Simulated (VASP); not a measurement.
These are PBE GGA, VASP's PBE PAW potentials (set 64) (plane waves; VASP) values and carry that method's errors.

A VASP calculation is set up with these files.

### POSCAR
```
BSi64
1
   10.9370747000     0.0000000000     0.0000000000
    0.0000000000    10.9370747000     0.0000000000
    0.0000000000     0.0000000000    10.9370747000
Si B
64 1
Direct
  0.5003537914   0.0000348609   0.9997496566
  0.6238458934   0.1261168530   0.1249291437
  0.7492131861   0.2500720015   0.9990401514
  0.8730350319   0.3767408576   0.1228733164
  0.7486468774   0.0007046623   0.2499105688
  0.8748244208   0.1252123342   0.3747069335
  0.9997517793   0.0017818711   0.9993113452
  0.1238005371   0.1276060322   0.1242424787
  0.2477662982   0.2516030535   0.9975946287
  0.3717705819   0.3771958815   0.1219471444
  0.4981997287   0.5010636000   0.9984475234
  0.6224689452   0.6258374935   0.1243076948
  0.7482549545   0.7502196892   0.9995111355
  0.8735092474   0.8764129361   0.1239472720
  0.2494694771   0.0032040544   0.2496315436
  0.3811124889   0.1267726624   0.3805370800
  0.4946622054   0.2560399054   0.2500893387
  0.6224412178   0.3703362601   0.3794740845
  0.7471790597   0.5002986914   0.2493176944
  0.8729194527   0.6267109170   0.3728775007
  0.5017041726   0.9969825790   0.5019528095
  0.6240368410   0.1254319165   0.6245831688
  0.7506245314   0.2487156992   0.5009987401
  0.8749933233   0.3750247526   0.6243056095
  0.7494422209   0.0005572389   0.7493478936
  0.8751987089   0.1261853089   0.8735824224
  0.9994474637   0.5008058542   0.9980053585
  0.1237578963   0.6261576845   0.1234568940
  0.2484883777   0.7514229073   0.9983580044
  0.3733360590   0.8767099803   0.1238790407
  0.9968826553   0.2517195161   0.2479259131
  0.1192263157   0.3790339357   0.3711421655
  0.2482845504   0.5008959214   0.2489461899
  0.3713341264   0.6284300546   0.3722287705
  0.4980724317   0.7519878699   0.2485599726
  0.6244912637   0.8744011696   0.3744706448
  0.0003830483   0.0010386082   0.4992851741
  0.1265289684   0.1265922404   0.6225109169
  0.2486303557   0.2578059046   0.4914806513
  0.3811462312   0.3689617867   0.6226342899
  0.4941465246   0.4999200293   0.4930713544
  0.6236492222   0.6245079307   0.6232881389
  0.7489250598   0.7505037816   0.4993683764
  0.8746710221   0.8758485417   0.6237380338
  0.2498274279   0.0008334168   0.7488875209
  0.3744061362   0.1244073888   0.8760635400
  0.5015668576   0.2478255381   0.7529851654
  0.6244702701   0.3751412055   0.8757293857
  0.7485420433   0.4995732590   0.7490299435
  0.8736810695   0.6253000537   0.8737139707
  0.9988229643   0.7514848703   0.2482958216
  0.1236088106   0.8771408067   0.3729205050
  0.9969671899   0.5023937647   0.4982254459
  0.1237226557   0.6259544580   0.6227315502
  0.2474830569   0.7524348063   0.4981529063
  0.3745574153   0.8735717150   0.6253168353
  0.0010075105   0.2503957263   0.7480560523
  0.1243184427   0.3764524204   0.8720794654
  0.2500360782   0.4999967180   0.7461852963
  0.3734600710   0.6254803497   0.8733964721
  0.5003491623   0.7495475986   0.7498203444
  0.6244562952   0.8753107323   0.8743447273
  0.9994057413   0.7507249934   0.7486294386
  0.1240949820   0.8765304532   0.8735571432
  0.4335722746   0.3118708961   0.4380347014
```

### INCAR
```
# general
SYSTEM      =  BSi64
PREC        =  Normal
ENCUT       =  400
LREAL       =  Auto
LASPH       =  .TRUE.
ISYM        =  0
NELECT      =  261.0

# electronic loop
EDIFF       =  1E-6
NELM        =  100
NELMIN      =  4
ALGO        =  Fast

# smearing
ISMEAR      =  0
SIGMA       =  0.05

# functional
GGA         =  PE

# spin
ISPIN       =  2
MAGMOM      =  65*0.0154
NUPDOWN     =  1

# output
LWAVE       =  .TRUE.
LCHARG      =  .FALSE.
LORBIT      =  11

# other
LHYPERFINE  =  .TRUE.
```

File KPOINTS:
```
Automatic mesh
0
Gamma
1 1 1
0 0 0
```

POTCAR, in this order: Si B (PBE.64 set). Program: vasp_gam. Read from the step before: WAVECAR.

What VASP printed:

File OSZICAR:
```
       N       E                     dE             d eps       ncg     rms          rms(c)
DAV:   1    -0.332323721067E+03   -0.33232E+03   -0.19407E-05   872   0.970E-03    0.434E-03
RMM:   2    -0.332323719972E+03    0.10946E-05   -0.54364E-06   576   0.413E-03    0.159E-03
RMM:   3    -0.332323720004E+03   -0.31549E-07   -0.28575E-06   539   0.233E-03    0.135E-03
RMM:   4    -0.332323720037E+03   -0.33906E-07   -0.34015E-07   444   0.120E-03
   1 F= -.33232372E+03 E0= -.33230641E+03  d E =-.346236E-01  mag=     1.0000
```

File OUTCAR:
```
------------------------ aborting loop because EDIFF is reached ----------------------------------------
  FORCE on cell =-STRESS in cart. coord.  units (eV):
  Direction    XX          YY          ZZ          XY          YZ          ZX
  --------------------------------------------------------------------------------------
  Total       24.1545403     22.8980740     22.6760197     -2.7140877     -2.2284694      2.6173608
  in kB       29.5805214     28.0418074     27.7698717     -3.3237696     -2.7290640      3.2053145
  external PRESSURE =      28.4640668 kB  Pullay stress =       0.0000000 kB
  volume of cell :     1308.29
      direct lattice vectors                 reciprocal lattice vectors
    10.937074700  0.000000000  0.000000000     0.091432127  0.000000000  0.000000000
     0.000000000 10.937074700  0.000000000     0.000000000  0.091432127  0.000000000
     0.000000000  0.000000000 10.937074700     0.000000000  0.000000000  0.091432127
 POSITION                                       TOTAL-FORCE (eV/Angst)
 -----------------------------------------------------------------------------------
      5.47241      0.00038     10.93434        -0.009366     -0.003207      0.006318
      6.82305      1.37935      1.36636        -0.003889      0.008920     -0.004647
      8.19420      2.73506     10.92658         0.008634     -0.001785      0.000730
      9.54845      4.12044      1.34387        -0.000469     -0.010685      0.006430
      8.18801      0.00771      2.73329        -0.008506     -0.000983      0.005202
      9.56802      1.36946      4.09820         0.013740     -0.001895      0.002401
     10.93436      0.01949     10.92954        -0.006492     -0.012767     -0.001873
      1.35402      1.39564      1.35885        -0.013302     -0.012942     -0.002025
      2.70984      2.75180     10.91077         0.003268      0.000137     -0.008913
      4.06608      4.12542      1.33375        -0.006422      0.008254     -0.000919
      5.44885      5.48017     10.92010         0.008643      0.010071     -0.019770
      6.80799      6.84483      1.35956         0.009267     -0.003197     -0.001363
      8.18372      8.20521     10.93173        -0.003574      0.001231     -0.011406
      9.55364      9.58539      1.35562         0.012274      0.000602     -0.001483
      2.72847      0.03504      2.73024         0.003828     -0.002059      0.006620
      4.16826      1.38652      4.16196        -0.004627      0.003989     -0.025226
      5.41016      2.80033      2.73525        -0.010456      0.005403      0.014514
      6.80769      4.05040      4.15034         0.002310     -0.015896      0.006243
      8.17195      5.47180      2.72681         0.013568      0.003831     -0.000122
      9.54719      6.85438      4.07819         0.001901      0.002378      0.004971
      5.48718     10.90407      5.48990        -0.000742      0.009314      0.013070
      6.82514      1.37186      6.83111        -0.007186     -0.002675     -0.001341
      8.20964      2.72022      5.47946         0.000541     -0.003213     -0.002597
      9.56987      4.10167      6.82808         0.008598      0.006888      0.007922
      8.19671      0.00609      8.19567        -0.007450      0.000709     -0.005056
      9.57211      1.38010      9.55444        -0.003512     -0.008890      0.005334
     10.93103      5.47735     10.91526        -0.007376      0.003485     -0.003619
      1.35355      6.84833      1.35026         0.004753      0.002549     -0.004476
      2.71774      8.21837     10.91912        -0.000296     -0.008059      0.000060
      4.08320      9.58864      1.35487         0.002784      0.007791     -0.010710
     10.90298      2.75308      2.71158         0.005389      0.004227     -0.007298
      1.30399      4.14552      4.05921         0.013883     -0.022902      0.004789
      2.71551      5.47834      2.72274         0.009050     -0.006017     -0.008166
      4.06131      6.87319      4.07109         0.010730      0.003812      0.004003
      5.44746      8.22455      2.71852        -0.004007      0.006436     -0.000041
      6.83011      9.56339      4.09561         0.001873     -0.000109      0.005083
      0.00419      0.01136      5.46072         0.003258     -0.009968     -0.004582
      1.38386      1.38455      6.80845        -0.011753     -0.007431      0.017945
      2.71929      2.81964      5.37536         0.007225      0.003108      0.012616
      4.16862      4.03536      6.80980        -0.002346      0.013261     -0.005585
      5.40452      5.46766      5.39276        -0.005689     -0.021550      0.001492
      6.82090      6.83029      6.81695         0.001474      0.003928      0.009683
      8.19105      8.20832      5.46163         0.006879      0.002362      0.005962
      9.56634      9.57922      6.82187        -0.007447     -0.010685      0.005465
      2.73238      0.00912      8.19064         0.001832     -0.014890     -0.000548
      4.09491      1.36065      9.58157         0.009792      0.012317     -0.005887
      5.48567      2.71049      8.23546         0.002290      0.000501     -0.008996
      6.82988      4.10295      9.57792         0.005983     -0.000047     -0.012428
      8.18686      5.46387      8.19220        -0.000649      0.007158     -0.001238
      9.55552      6.83895      9.55587        -0.005295      0.007133     -0.017625
     10.92420      8.21905      2.71563         0.006492     -0.001052      0.011066
      1.35192      9.59335      4.07866         0.000916     -0.000397      0.002900
     10.90390      5.49472      5.44913         0.000442     -0.006336      0.005863
      1.35316      6.84611      6.81086        -0.004810      0.006819      0.002276
      2.70674      8.22944      5.44834        -0.002025      0.002141      0.006382
      4.09656      9.55432      6.83914         0.004925      0.015127     -0.003996
      0.01102      2.73860      8.18154        -0.022368     -0.005620      0.016010
      1.35968      4.11729      9.53800        -0.003131      0.003647      0.020278
      2.73466      5.46850      8.16108        -0.014512      0.005982      0.015274
      4.08456      6.84093      9.55240         0.008584      0.021761     -0.013360
      5.47236      8.19786      8.20084        -0.018986      0.004128     -0.004761
      6.82973      9.57334      9.56277         0.006612     -0.003116     -0.008485
     10.93058      8.21074      8.18782         0.010174     -0.010642     -0.000281
      1.35724      9.58668      9.55416        -0.003214      0.001317     -0.009434
      4.74201      3.41096      4.79082        -0.012014      0.008297     -0.008647
 -----------------------------------------------------------------------------------
    total drift:                               -0.008452      0.005140      0.022080
  FREE ENERGIE OF THE ION-ELECTRON SYSTEM (eV)
  ---------------------------------------------------
  free  energy   TOTEN  =      -332.3237200374 eV

  energy  without entropy=     -332.2890964521  energy(sigma->0) =     -332.30640824

 total charge

# of ion       s       p       d       tot
------------------------------------------
    1        0.739   0.949   0.000   1.689
    2        0.755   0.927   0.000   1.683
    3        0.740   0.948   0.000   1.688
    4        0.742   0.946   0.000   1.688
    5        0.739   0.948   0.000   1.687
    6        0.743   0.948   0.000   1.691
    7        0.739   0.948   0.000   1.687
    8        0.739   0.949   0.000   1.688
    9        0.740   0.950   0.000   1.690
   10        0.744   0.951   0.000   1.695
   11        0.740   0.950   0.000   1.690
   12        0.739   0.949   0.000   1.688
   13        0.739   0.948   0.000   1.687
   14        0.742   0.946   0.000   1.688
   15        0.755   0.923   0.000   1.678
   16        0.746   0.926   0.000   1.672
   17        0.744   0.927   0.000   1.671
   18        0.744   0.929   0.000   1.673
   19        0.755   0.926   0.000   1.681
...
```
(Selected blocks of OUTCAR.)

OUTCAR:
```
 val. band max:        6.3300958443   @ k =   0.0000   0.0000   0.0000

 cond. band min:       6.3665809973   @ k =   0.0000   0.0000   0.0000


 Fermi energy:         6.3403065589

 spin component 1

 k-point     1 :       0.0000    0.0000    0.0000
  band No.  band energies     occupation
      1      -6.4129      1.00000
      2      -5.7379      1.00000
      3      -5.1259      1.00000
      4      -5.1156      1.00000
      5      -5.0993      1.00000
      6      -5.0970      1.00000
      7      -5.0877      1.00000
      8      -4.5765      1.00000
      9      -4.3710      1.00000
     10      -4.3608      1.00000
     11      -4.1652      1.00000
     12      -4.1641      1.00000
     13      -4.1523      1.00000
     14      -4.1486      1.00000
     15      -4.1462      1.00000
     16      -4.1454      1.00000
     17      -4.1218      1.00000
     18      -4.1103      1.00000
     19      -4.1079      1.00000
     20      -3.9354      1.00000
     21      -3.9229      1.00000
     22      -3.8850      1.00000
     23      -3.8401      1.00000
     24      -2.3968      1.00000
     25      -2.3852      1.00000
     26      -2.3283      1.00000
     27      -2.1068      1.00000
     28      -2.1008      1.00000
     29      -2.0469      1.00000
     30      -2.0079      1.00000
     31      -1.9997      1.00000
     32      -1.9746      1.00000
     33      -1.9569      1.00000
     34      -1.9543      1.00000
     35      -1.9338      1.00000
     36      -1.9166      1.00000
     37      -1.9136      1.00000
     38      -1.9060      1.00000
     39      -1.8962      1.00000
     40      -1.8860      1.00000
     41      -1.8827      1.00000
     42      -1.4576      1.00000
     43      -1.2728      1.00000
     44      -1.2149      1.00000
     45      -1.2053      1.00000
     46      -0.1462      1.00000
     47       0.0354      1.00000
     48       0.0370      1.00000
     49       0.1633      1.00000
...
```

At this cut-off the stress carries a Pulay error, which pulls relaxed volumes low. The cell is charged, with a uniform compensating background.  The supercell is sampled at Γ alone, which is coarse: total energies, pressure and levels can be off, energies of defects by several tenths of an eV.

The cell is a supercell with a defect, built from Si (diamond): B_i, charge -2. The total spin moment was held at 1 μB. The unpaired electron isn't bound at the boron but spread over the host's atoms, in conduction-band levels that the smearing fills in part. So this is not a localised -2 state of the defect, and the printed band maximum and minimum are two such close levels, not the edges of silicon's gap.
